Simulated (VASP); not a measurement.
These are PBEsol GGA, VASP's PBE PAW potentials (set 64) (plane waves; VASP) values and carry that method's errors.

VASP input:

**KPOINTS**
```
k-points along high-symmetry lines
10
Line-mode
Reciprocal
  0.000000   0.000000   0.000000 ! GAMMA
  0.500000   0.000000   0.000000 ! M

  0.500000   0.000000   0.000000 ! M
  0.333333   0.333333   0.000000 ! K

  0.333333   0.333333   0.000000 ! K
  0.000000   0.000000   0.000000 ! GAMMA

  0.000000   0.000000   0.000000 ! GAMMA
  0.000000   0.000000   0.500000 ! A

  0.000000   0.000000   0.500000 ! A
  0.500000   0.000000   0.500000 ! L

  0.500000   0.000000   0.500000 ! L
  0.333333   0.333333   0.500000 ! H

  0.333333   0.333333   0.500000 ! H
  0.000000   0.000000   0.500000 ! A

  0.500000   0.000000   0.500000 ! L
  0.500000   0.000000   0.000000 ! M

  0.333333   0.333333   0.500000 ! H
  0.333333   0.333333   0.000000 ! K
```

### POSCAR
```
Ru
1
    2.6900830377     0.0000000000     0.0000000000
   -1.3450415189     2.3296807033     0.0000000000
    0.0000000000     0.0000000000     4.2422301101
Ru
2
Direct
  0.3333330000   0.6666670000   0.2500000000
  0.6666670000   0.3333330000   0.7500000000
```

INCAR:
```
SYSTEM = Ru
PREC = Accurate; ENCUT = 400; LREAL = F
LASPH = T; ICHARG = 11
EDIFF = 1E-7; NELM = 100; ALGO = Normal
LMAXMIX = 4
ISMEAR = 0; SIGMA = 0.05
GGA = PS
LWAVE = F; LCHARG = F; LORBIT = 11
```

POTCAR, in this order: Ru_pv (PBE.64 set). Program: vasp_std. Read from the step before: CHGCAR.

The resulting files:

### OSZICAR
```
       N       E                     dE             d eps       ncg     rms          rms(c)
DAV:   1     0.240424773741E+03    0.24042E+03   -0.16042E+04  3264   0.145E+03
DAV:   2    -0.153214612518E+02   -0.25575E+03   -0.25033E+03  3496   0.444E+02
DAV:   3    -0.204767715030E+02   -0.51553E+01   -0.50181E+01  3374   0.674E+01
DAV:   4    -0.205361271213E+02   -0.59356E-01   -0.59204E-01  4470   0.637E+00
DAV:   5    -0.205371742271E+02   -0.10471E-02   -0.10463E-02  3594   0.603E-01
DAV:   6    -0.205372201391E+02   -0.45912E-04   -0.45912E-04  4762   0.810E-02
DAV:   7    -0.205372204475E+02   -0.30850E-06   -0.30798E-06  3010   0.602E-03
DAV:   8    -0.205372204516E+02   -0.40200E-08   -0.31731E-08  2152   0.564E-04
   1 F= -.20537220E+02 E0= -.20535884E+02  d E =-.267201E-02
```

File OUTCAR:
```
 val. band max:       13.4994093290   @ k =   0.3333   0.3333   0.2222

 cond. band min:      13.5300411084   @ k =   0.5000   0.0000   0.5000



 k-point     1 :       0.0000    0.0000    0.0000
  band No.  band energies     occupation
      1     -30.6042      2.00000
      2     -29.6023      2.00000
      3     -29.6023      2.00000
      4     -29.4165      2.00000
      5     -29.4165      2.00000
      6     -29.3626      2.00000
      7       4.8918      2.00000
      8       6.6748      2.00000
      9      10.3893      2.00000
     10      10.3893      2.00000
     11      10.6126      2.00000
     12      11.1070      2.00000
     13      11.1070      2.00000
     14      11.6257      2.00000
     15      11.6258      2.00000
     16      14.3182      0.00000
     17      14.3182      0.00000
     18      14.3925      0.00000

 k-point     2 :       0.0556    0.0000    0.0000
  band No.  band energies     occupation
      1     -30.5930      2.00000
      2     -29.6263      2.00000
      3     -29.6104      2.00000
      4     -29.4419      2.00000
      5     -29.4197      2.00000
      6     -29.3684      2.00000
      7       5.0095      2.00000
      8       6.7655      2.00000
      9      10.1447      2.00000
     10      10.4851      2.00000
     11      10.8275      2.00000
     12      11.0543      2.00000
     13      11.1952      2.00000
     14      11.5104      2.00000
     15      11.5512      2.00000
     16      13.2161      2.00000
     17      14.3659      0.00000
     18      15.6519      0.00000

 k-point     3 :       0.1111    0.0000    0.0000
  band No.  band energies     occupation
      1     -30.5597      2.00000
      2     -29.6958      2.00000
      3     -29.6333      2.00000
      4     -29.5138      2.00000
      5     -29.4292      2.00000
      6     -29.3845      2.00000
      7       5.3495      2.00000
      8       7.0137      2.00000
      9       9.7842      2.00000
     10      10.7680      2.00000
...
```

The density is held fixed in this step, so its total energy and stress have no physical meaning. Ru is a metal: the "val. band max" and "cond. band min" lines only give the highest filled and lowest empty levels among the sampled path points, not the edges of a gap. The occupations also come from the path alone, not from a regular mesh, so they don't fix the true Fermi level.

The structure comes from a measured Ru entry (P6_3/mmc) of the Crystallography Open Database, whose conditions weren't checked. It was relaxed first.
